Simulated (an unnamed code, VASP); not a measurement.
## Cross-check of GaBiAs2 (alpha-NaFeO2 type (invented)) between VASP and the unnamed code

Wanted: the spread between two codes on one cell, functional and k mesh. The cell is generated by rule, not measured, and may not be a known phase. The cell is taken from a series of runs on this material, whose earlier steps may have relaxed, scaled, displaced or heated it; both programs get it as it stands.

Program: the unnamed code. Level of theory: plane waves, with VASP 6.6.1 beside it; PBEsol. Results are calculated unless marked as measured.

## 1. Starting point

It takes space group R-3m (No. 166, trigonal). The conventional cell has a = 3.995 Å, b = 3.995 Å, c = 19.572 Å, α = 90.00°, β = 90.00°, γ = 120.00°. Nearest to Ga lie 6 As at 2.82 to 2.83 Å. Nearest to Bi lie 6 As at 2.82 to 2.83 Å. As has 3 Ga at 2.82 to 2.83 Å and 3 Bi at 2.82 to 2.83 Å nearest. Farther neighbours are not listed.

Structure file:

```xyz
4
Lattice="1.9976 1.1533 6.5241 -1.9976 1.1533 6.5241 0.0000 -2.3066 6.5241" Properties=species:S:1:pos:R:3 pbc="T T T"
Ga    1.9976    1.1533    6.5241
Bi    0.0000    0.0000    9.7861
As    0.0000    0.0000    4.8930
As    0.0000    0.0000   14.6791
```

## 2. VASP: single point, PBEsol

A single point takes one fixed geometry, so differences don't come from the geometry; what else differs is listed under the comparison.

Lines of VASP's logs that name or quote its potential files are left out.

Input file INCAR:

```
SYSTEM = GaBiAs2
PREC = Accurate
ENCUT = 520
EDIFF = 1E-7
ISMEAR = 0
SIGMA = 0.1
LREAL = .False.
LASPH = .True.
NELM = 100
ALGO = Normal
ISIF = 2
LWAVE = .False.
LCHARG = .False.
GGA = PS
NBANDS = 27
```

Input file POSCAR:

```
GaBiAs2
1.0
    1.9975770000      1.1533010000      6.5240580000
   -1.9975770000      1.1533010000      6.5240580000
    0.0000000000     -2.3066030000      6.5240580000
Ga Bi As
1 1 2
Direct
    1.0000000000      0.0000000000      0.0000000000
    0.5000000000      0.5000000000      0.5000000000
    0.2500000000      0.2500000000      0.2500000000
    0.7500000000      0.7500000000      0.7500000000
```

Input file KPOINTS:

```
Automatic mesh
0
Gamma
  6 6 6
  0 0 0
```

PAW data sets: Ga_d, Bi_d and As (PBE family, release 64).

The run is started by

```console
$ mpirun -np 1 vasp_std > vasp.out
```

Numbers of over 12 decimals in the logs are rounded to 6 here.

Log:

```text
[banner, memory and clock lines left out]
POSCAR found type information on POSCAR GaBiAs
 POSCAR found :  3 types and       4 ions
|                                                                             |
|                                                                             |
|     You enforced a specific xc type in the INCAR file but a different       |
|     [... a line on the potential file left out ...]
|     I HOPE YOU KNOW WHAT YOU ARE DOING!                                     |
|                                                                             |

 LDA part: xc-table for (Slater+PW92), standard interpolation
 POSCAR, INCAR and KPOINTS ok, starting setup
 FFT: planning ... GRIDC
 FFT: planning ... GRID_SOFT
 FFT: planning ... GRID
 WAVECAR not read
 entering main loop
N       E                     dE             d eps       ncg     rms          rms(c)
DAV:   1     0.312257558404E+03    0.31226E+03   -0.18618E+04  1844   0.183E+03
DAV:   2     0.170200135245E+02   -0.29524E+03   -0.28655E+03  1784   0.440E+02
DAV:   3    -0.165270858224E+02   -0.33547E+02   -0.32944E+02  2151   0.134E+02
DAV:   4    -0.177485708399E+02   -0.12215E+01   -0.12155E+01  2048   0.265E+01
DAV:   5    -0.177893276090E+02   -0.40757E-01   -0.40740E-01  2563   0.481E+00    0.316E+00
DAV:   6    -0.175210051087E+02    0.26832E+00   -0.52487E-01  2342   0.682E+00    0.177E+00
DAV:   7    -0.175115302139E+02    0.94749E-02   -0.15529E-01  2223   0.193E+00    0.729E-01
DAV:   8    -0.175092742600E+02    0.22560E-02   -0.17276E-02  2093   0.121E+00    0.180E-01
DAV:   9    -0.175089176723E+02    0.35659E-03   -0.23745E-03  2188   0.442E-01    0.639E-02
DAV:  10    -0.175089402027E+02   -0.22530E-04   -0.31157E-04  2125   0.923E-02    0.402E-02
DAV:  11    -0.175089397456E+02    0.45706E-06   -0.31973E-05  2518   0.446E-02    0.144E-02
DAV:  12    -0.175089396378E+02    0.10784E-06   -0.55928E-06  2029   0.127E-02    0.519E-03
DAV:  13    -0.175089393099E+02    0.32790E-06   -0.38771E-07  1894   0.569E-03    0.248E-03
DAV:  14    -0.175089392618E+02    0.48056E-07   -0.30031E-07  1629   0.509E-03
   1 F= -.17508939E+02 E0= -.17504107E+02  d E =-.966383E-02
```

Hardware: 1 MPI rank of an x86-64 processor (model not recorded), shared host.

OUTCAR, selected parts (step 2):

```text
 ion  position               nearest neighbor table
   1  0.000  0.000  0.000-   4 2.82   3 2.82   4 2.83   4 2.83   3 2.83   3 2.83
   2  0.500  0.500  0.500-   3 2.82   4 2.82   3 2.83   3 2.83   4 2.83   4 2.83
   3  0.250  0.250  0.250-   1 2.82   2 2.82   1 2.83   1 2.83   2 2.83   2 2.83
   4  0.750  0.750  0.750-   2 2.82   1 2.82   2 2.83   2 2.83   1 2.83   1 2.83

----------------------------------------------------------------------------------------

  volume of cell :      90.1811

  direct lattice vectors                    reciprocal lattice vectors
     1.997577000  1.153301000  6.524058000     0.250303242  0.144512680  0.051092952
    -1.997577000  1.153301000  6.524058000    -0.250303242  0.144512680  0.051092952
     0.000000000 -2.306603000  6.524058000     0.000000000 -0.289025360  0.051092930

 Following reciprocal coordinates:
            Coordinates               Weight
  0.000000  0.000000  0.000000      1.000000
  0.166667  0.000000  0.000000      6.000000
  0.333333  0.000000  0.000000      6.000000
  0.500000  0.000000  0.000000      3.000000
  0.166667  0.166667  0.000000      6.000000
  0.333333  0.166667  0.000000     12.000000
  0.500000  0.166667 -0.000000     12.000000
 -0.333333  0.166667 -0.000000     12.000000
 -0.166667  0.166667  0.000000      6.000000
  0.333333  0.333333  0.000000      6.000000
  0.500000  0.333333  0.000000     12.000000
 -0.333333  0.333333  0.000000      6.000000
  0.500000  0.500000  0.000000      3.000000
  0.166667  0.166667  0.166667      2.000000
  0.333333  0.166667  0.166667      6.000000
  0.500000  0.166667  0.166667      6.000000
 -0.333333  0.166667  0.166667      6.000000
 -0.166667  0.166667  0.166667      6.000000
  0.333333  0.333333  0.166667      6.000000
  0.500000  0.333333  0.166667     12.000000
 -0.333333  0.333333  0.166667     12.000000
[...]
7      -8.5619      2.00000
      8      -8.5507      2.00000
      9      -8.5311      2.00000
     10      -8.5247      2.00000
     11      -5.8168      2.00000
     12      -4.8438      2.00000
     13      -3.4767      2.00000
     14      -0.1646      2.00000
     15       1.3027      2.00000
     16       2.9523      2.00000
     17       3.5734      2.00000
     18       3.8294      2.00000
     19       4.7039      2.00000
     20       5.4398      2.00000
     21       9.3796      0.00000
     22       9.3808      0.00000
     23      10.1886      0.00000
     24      11.1601      0.00000
     25      12.3222      0.00000
     26      12.6575      0.00000
     27      13.4723      0.00000

 k-point    18 :      -0.1667    0.1667    0.1667
  band No.  band energies     occupation
      1     -16.9206      2.00000
      2     -16.8830      2.00000
      3     -16.8685      2.00000
      4     -16.8456      2.00000
      5     -16.8376      2.00000
      6      -8.6056      2.00000
      7      -8.5621      2.00000
      8      -8.5481      2.00000
      9      -8.5360      2.00000
     10      -8.5293      2.00000
     11      -6.8965      2.00000
     12      -4.3694      2.00000
     13      -3.0741      2.00000
     14       0.0704      2.00000
     15       1.0266      2.00000
     16       3.2561      2.00000
     17       4.2404      2.00000
     18       4.9682      2.00000
     19       5.1534      2.00000
     20       6.8167      0.00000
     21       8.1297      0.00000
     22       9.4731      0.00000
     23       9.9094      0.00000
     24      10.9157      0.00000
     25      11.4910      0.00000
     26      12.3891      0.00000
     27      12.8017      0.00000

 k-point    19 :       0.3333    0.3333    0.1667
  band No.  band energies     occupation
      1     -16.9029      2.00000
      2     -16.8889      2.00000
      3     -16.8649      2.00000
      4     -16.8567      2.00000
      5     -16.8507      2.00000
      6      -8.5836      2.00000
      7      -8.5649      2.00000
      8      -8.5452      2.00000
      9      -8.5424      2.00000
     10      -8.5364      2.00000
     11      -7.7194      2.00000
     12      -5.3160      2.00000
     13      -2.1652      2.00000
     14       0.9690      2.00000
     15       3.7624      2.00000
     16       3.9885      2.00000
     17       4.4928      2.00000
     18       5.2767      2.00000
     19       5.7502      1.99977
     20       6.8264      0.00000
     21       8.8721      0.00000
     22       8.9846      0.00000
     23       9.8402      0.00000
     24      10.5345      0.00000
     25      10.9463      0.00000
     26      11.2666      0.00000
     27      12.2584      0.00000

 k-point    20 :       0.5000    0.3333    0.1667
  band No.  band energies     occupation
      1     -16.9115      2.00000
      2     -16.8878      2.00000
      3     -16.8602      2.00000
      4     -16.8581      2.00000
      5     -16.8400      2.00000
      6      -8.6008      2.00000
      7      -8.5665      2.00000
      8      -8.5443      2.00000
      9      -8.5406      2.00000
     10      -8.5313      2.00000
     11      -7.0577      2.00000
     12      -4.9668      2.00000
     13      -2.5603      2.00000
     14       0.4384      2.00000
     15       2.2909      2.00000
     16       3.0628      2.00000
     17       4.1306      2.00000
     18       4.3839      2.00000
     19       5.4581      2.00000
     20       5.9712      1.42322
     21       9.0250      0.00000
     22       9.5894      0.00000
     23      10.8283      0.00000
     24      10.9557      0.00000
     25      11.1217      0.00000
     26      11.6629      0.00000
     27      12.1344      0.00000

 [... further k-points ...]

------------------------ aborting loop because EDIFF is reached ----------------------------------------

  FORCE on cell =-STRESS in cart. coord.  units (eV):
  Direction    XX          YY          ZZ          XY          YZ          ZX
  --------------------------------------------------------------------------------------
  augment   250.86222   250.86214   250.96867     0.00000    -0.00001    -0.00000
  -------------------------------------------------------------------------------------
  Total        1.1957848      1.1957842      0.2690689      0.0000000     -0.0000000      0.0000000
  in kB       21.2445834     21.2445729      4.7803399      0.0000000     -0.0000002      0.0000000
  external PRESSURE =      15.7564987 kB  Pullay stress =       0.0000000 kB

 VOLUME and BASIS-vectors are now :
 -----------------------------------------------------------------------------
  energy-cutoff  :      520.00
  volume of cell :       90.18
      direct lattice vectors                 reciprocal lattice vectors
     1.997577000  1.153301000  6.524058000     0.250303242  0.144512680  0.051092952
    -1.997577000  1.153301000  6.524058000    -0.250303242  0.144512680  0.051092952
     0.000000000 -2.306603000  6.524058000     0.000000000 -0.289025360  0.051092930

 POSITION                                       TOTAL-FORCE (eV/Angst)
 -----------------------------------------------------------------------------------
      0.00000      0.00000      0.00000        -0.000000     -0.000000      0.000000
      0.00000     -0.00000      9.78609         0.000000     -0.000000      0.000000
      0.00000     -0.00000      4.89304        -0.000000     -0.000000      1.582344
      0.00000     -0.00000     14.67913        -0.000000      0.000000     -1.582344
 -----------------------------------------------------------------------------------
    total drift:                                0.000000     -0.000000      0.000000

  FREE ENERGIE OF THE ION-ELECTRON SYSTEM (eV)
  ---------------------------------------------------
  free  energy   TOTEN  =       -17.5089392618 eV

  energy  without entropy=      -17.4992754288  energy(sigma->0) =      -17.50410735

[... 4 further parts left out ...]
```

The run ends at a pressure of 1.58 GPa, with forces up to 1.6 eV/Å.

## 3. The unnamed code: single point, PBEsol

The unnamed code runs on its default PAW (the set named soft_2) files.

The same cell, functional, mesh and smearing now go to the unnamed code, which takes its cutoff from its data sets.

Input file input.yaml:

```yaml
crystal:
  lattice:
    - [1.997577, 1.153301, 6.524058]
    - [-1.997577, 1.153301, 6.524058]
    - [0.0, -2.306603, 6.524058]
  atoms:
    - { symbol: Ga, position: [1.0, 0.0, 0.0] }
    - { symbol: Bi, position: [0.5, 0.5, 0.5] }
    - { symbol: As, position: [0.25, 0.25, 0.25] }
    - { symbol: As, position: [0.75, 0.75, 0.75] }
kpoints:
  mp_grid: { grid: [6, 6, 6] }
hamiltonian:
  xc: pbesol
scf:
  occupations: { method: gaussian, width: 0.1 }
output:
  forces: true
  stress: true
  eigenvalues: true
```

The run is started by

```console
$ dft run input.yaml --threads 2 --pin off --max-ram 5120MiB --backend cpu --events-out ev --progress --plain --runs-dir out
```

Log:

```text
basis.fft_grid_basis auto: the FFT boxes are laid along the combinations [[1, 0, -1], [0, 1, -1], [0, 0, 1]] of the cell's own vectors, 3.995, 3.995 and 6.920 Å long. The dense box has 27×27×48 points. Along the cell's own vectors, as sized, it would have 48×48×48, 3.16 times as many. Of the 12 symmetry operations that the crystal satisfies within crystal.symmetry.tolerance (time reversal apart; of a slab, those that [...]
Engine: dft, x86_64-unknown-linux-gnu
Pseudopotentials: kind: paw
Pseudopotential: Ga, paw, valence charge 13, recommended cutoff 420 eV (normal), Ga.paw
Pseudopotential: Bi, paw, valence charge 15, recommended cutoff 420 eV (normal), Bi.paw
Pseudopotential: As, paw, valence charge 15, recommended cutoff 420 eV (normal), As.paw
Functional definition: PBEsol
  exchange = pbesol_x
  correlation = pbesol_c
Crystal: 4 atoms, lattice volume = 90.181 Å³
Basis set: ecut = 420 eV, 1779 PW (Γ), FFT grids on a1−a3, a2−a3, a3, exchange–correlation on 54×54×96 points (8 copies of the dense FFT grid, shifted against one another)
Bands: 35, of which v1, the nominal top of the filled ones, is band 29 counted from 1 (28 counted from 0)
Symmetry: 12 space group operations
Space group: R-3m (ITA 166), of the structure as read, at distance tolerance 4.5e-5 Å
k-points: 32 of 216
Non-local potential: Ga, projectors of the file, l = 0: 2, l = 1: 2, l = 2: 3, l = 3: 1
Non-local potential: Bi, projectors of the file, l = 0: 2, l = 1: 2, l = 2: 2, l = 3: 2
Non-local potential: As, projectors of the file, l = 0: 2, l = 1: 2, l = 2: 3, l = 3: 1
PAW form: soft (Blöchl's): semilocal exchange-correlation on the pseudo side does not see the compensation charge
PAW frozen core: Ga, regenerated for the run's functional, and the local potential with it (the file was generated under x = pbe(κ = 0.804, μ = 0.219515), c = pbe(β = 0.066725))
PAW frozen core: Bi, regenerated for the run's functional, and the local potential with it (the file was generated under x = pbe(κ = 0.804, μ = 0.219515), c = pbe(β = 0.066725))
PAW frozen core: As, regenerated for the run's functional, and the local potential with it (the file was generated under x = pbe(κ = 0.804, μ = 0.219515), c = pbe(β = 0.066725))
PAW one-centre angular grid: Ga, 590 points (default); XC on 64 Gauss nodes
PAW one-centre angular grid: Bi, 590 points (default); XC on 64 Gauss nodes
PAW one-centre angular grid: As, 590 points (default); XC on 64 Gauss nodes
Initial density: superposition of atomic densities (neutral atoms: chi_scale 0, normalization atom), corrected by the library's trained network
Initial wavefunctions: pseudopotential atomic-orbital guess
Functional: x = pbesol(κ = 0.804, μ = 0.123457), c = pbesol(β = 0.046)
SCF iter   1: F=—  HF=-25610.893638 eV  |F-HF|=—  |Δ(HF+E_count)|=         —  Δρ=2.62e-3  dr2=1.02e-2  ethr=1.77e-3  ⟨swp⟩=6.0  Hψ=4508  notcnv=0  defer=4
preconditioner: auto → Kerker (q_TF=auto, 2.535 Å⁻¹)  [metal: Δε(μ)=0.026 eV  Ē_g=16.011 eV  σ=0.100 eV  W_gap=0.15  n_scr=28 (ndim 8)  ℏωp=24.1 eV  f_vac=0.001  D(μ)=1.94/eV (n_scr^D=16)]
SCF iter   2: F=—  HF=-25610.889884 eV  |F-HF|=—  |Δ(HF+E_count)|=   3.75e-3  Δρ=1.41e-3  dr2=3.52e-3  ethr=1.75e-5  ⟨swp⟩=2.2  Hψ=2317  notcnv=0  defer=5
SCF iter   3: F=—  HF=-25610.889312 eV  |F-HF|=—  |Δ(HF+E_count)|=   5.72e-4  Δρ=5.56e-4  dr2=5.75e-4  ethr=6.08e-6  ⟨swp⟩=2.0  Hψ=1196  notcnv=0  defer=5
SCF iter   4: F=—  HF=-25610.889227 eV  |F-HF|=—  |Δ(HF+E_count)|=   8.54e-5  Δρ=2.45e-4  dr2=7.27e-5  ethr=9.92e-7  ⟨swp⟩=2.0  Hψ=1522  notcnv=0  defer=5
SCF iter   5: F=—  HF=-25610.889220 eV  |F-HF|=—  |Δ(HF+E_count)|=   7.11e-6  Δρ=9.61e-5  dr2=1.63e-5  ethr=1.25e-7  ⟨swp⟩=2.0  Hψ=1523  notcnv=0  defer=5
SCF iter   6: F=—  HF=-25610.889214 eV  |F-HF|=—  |Δ(HF+E_count)|=   6.06e-6  Δρ=4.11e-5  dr2=2.84e-6  ethr=2.81e-8  ⟨swp⟩=2.2  Hψ=1733  notcnv=0  defer=5
SCF iter   7: F=—  HF=-25610.889214 eV  |F-HF|=—  |Δ(HF+E_count)|=   1.37e-7  Δρ=1.34e-5  dr2=2.46e-7  ethr=4.90e-9  ⟨swp⟩=2.0  Hψ=2003  notcnv=0  defer=5
SCF iter   8: F=-25610.889214 eV  HF=-25610.889214 eV  |F-HF|=2.27e-8  |Δ(HF+E_count)|=   9.79e-8  Δρ=5.34e-6  dr2=4.27e-8  ethr=1.72e-10  ⟨swp⟩=9.2  Hψ=5293  notcnv=0
SCF 1 converged in 8 iterations: F = -25610.889214 eV  dr2 = 4.27e-8
  greatest PAW one-centre occupation: 0.999 electrons in one spin orbital (limit 2), on the As atom at site 3 (counted from 0), in its partial waves of l = 2
SCF converged after 8 iterations
Free energy (F): -25610.889214 eV
Harris-Foulkes:  -25610.889214 eV  (|F-HF|=2.27e-8)
Internal energy: -25610.879663 eV  (E = F + TS)
E sigma→0 (E₀):  -25610.884439 eV
Entropy (-TS):   -0.009551 eV (-2.388 meV/atom)
Fermi energy:    10.722946 eV
--- Per-component energies (eV) ---
  E_band       = -559.334863
  E_kinetic    = 625.046590
  E_local      = -6518.103626  (includes V_loc(G=0)·N_el)
  E_nonlocal   = -348.883562
  E_hartree    = 3138.926861
  E_xc         = -376.850263
  E_vxc        = -361.518284  (∫ρ·V_xc dr)
  E_paw        = -16043.584049  (= ΣΔE_a)
  E_vpaw       = -233.731864  (= ΣTr[D̂ρ^β])
  E_aug_tail   = -0.000557  (compensation charges beyond the density's cutoff)
  E_ewald      = -6090.316645
  E_core_change = 2.885587  (= ΣΔE_core)
  E_smearing   = -0.009551  (= −TS)
  E_closure    = -0.000000  (closes the sum)
  Σ components = -25610.889214   (vs F -25610.889214, Δ=0.00e0)
--- Forces (eV/Å), atoms counted from 1 ---
  atom   1  Ga     0.00000000     0.00000000    -0.00000000
  atom   2  Bi    -0.00000000    -0.00000000     0.00000000
  atom   3  As     0.00000000    -0.00000004     1.56947584
  atom   4  As     0.00000000     0.00000004    -1.56947584
  max |Σ_I F_I| component: 4.44e-16 eV/Å
--- Stress (GPa, compression-positive) ---
        1.984901       0.000000      -0.000000
        0.000000       1.984901       0.000000
        0.000000       0.000000       0.343723
  P = ⅓ Tr σ = 1.4378 GPa (14.378 kbar)
--- Band table (eV; the first three rows and the last of 32) ---
  k-point 0: bands = [... 25 lower, 9.6197, 9.8666, 10.4647, 10.4647, 11.7500, 12.2883, 12.2883, 12.8988, ... 2 higher]
  k-point 1: bands = [... 25 lower, 8.9750, 9.5906, 9.9707, 10.5682, 11.4384, 13.4099, 13.5349, 14.0285, ... 2 higher]
  k-point 2: bands = [... 25 lower, 8.1309, 8.9893, 9.3603, 9.5457, 10.2759, 14.2408, 14.7273, 15.3985, ... 2 higher]
  k-point 31: bands = [... 25 lower, 9.5440, 10.3472, 10.3472, 10.9777, 11.4822, 13.2423, 13.2423, 14.1118, ... 2 higher]
```

Wall time 2.1 s (2 threads of Intel Xeon Gold 6455B (Sapphire Rapids), shared host); peak memory 0.46 GiB.

The run ends at a pressure of 1.44 GPa, with forces up to 1.6 eV/Å.

## 4. Comparison

Known differences besides the potentials themselves: the data sets hold 58 valence electrons in the unnamed code (on its default PAW (the set named soft_2) files) and 38 in VASP; the cutoff is 420 eV in the unnamed code and 520 eV in VASP; the unnamed code makes its cores anew for this functional, VASP keeps those of its PBE data sets. Total energies have different zeros and are not compared.

The two programs side by side:

| quantity | unnamed code | VASP | difference |
| --- | --- | --- | --- |
| pressure (GPa) | 1.44 | 1.58 | -0.14 |

Forces (eV/Å; atoms numbered as in POSCAR):

| atom | unnamed code x, y, z | VASP x, y, z |
| --- | --- | --- |
| Ga1 | 0.000, 0.000, 0.000 | 0.000, 0.000, 0.000 |
| Bi2 | 0.000, 0.000, 0.000 | 0.000, 0.000, 0.000 |
| As3 | 0.000, 0.000, 1.569 | 0.000, 0.000, 1.582 |
| As4 | 0.000, 0.000, -1.569 | 0.000, 0.000, -1.582 |

The forces differ by 5.2 meV/Å r.m.s., which is 0.8 % of the r.m.s. force of 0.646 eV/Å (both taken over all components).

## 5. What came out

```
r.m.s. force difference (single point, PBEsol) : 0.81 % of the r.m.s. force
```

The r.m.s. force difference is 0.81 % of the r.m.s. force (single point, PBEsol), within the 3 % picked in this series as the mark of a large difference. The data sets hold unlike numbers of valence electrons (58 in the unnamed code and 38 in VASP), so part of the differences may come from the potentials. How closely two codes agree says nothing of how well the functional describes the real material.

[Lines on the potential files, build, host, timing and source positions are cut from VASP's logs without a mark.]

[Logs are printed without paths, hosts, clocks, repeated set-up lines and the standing remarks that a program may print on its own settings, such as how far it seeks lower states.]

[Hosts, paths, dates, database ids (printed as entryN), source tags and the programs' standing remarks are cut or masked in the printed files.]

[VASP runs that did not converge can be left out without a line of their own.]
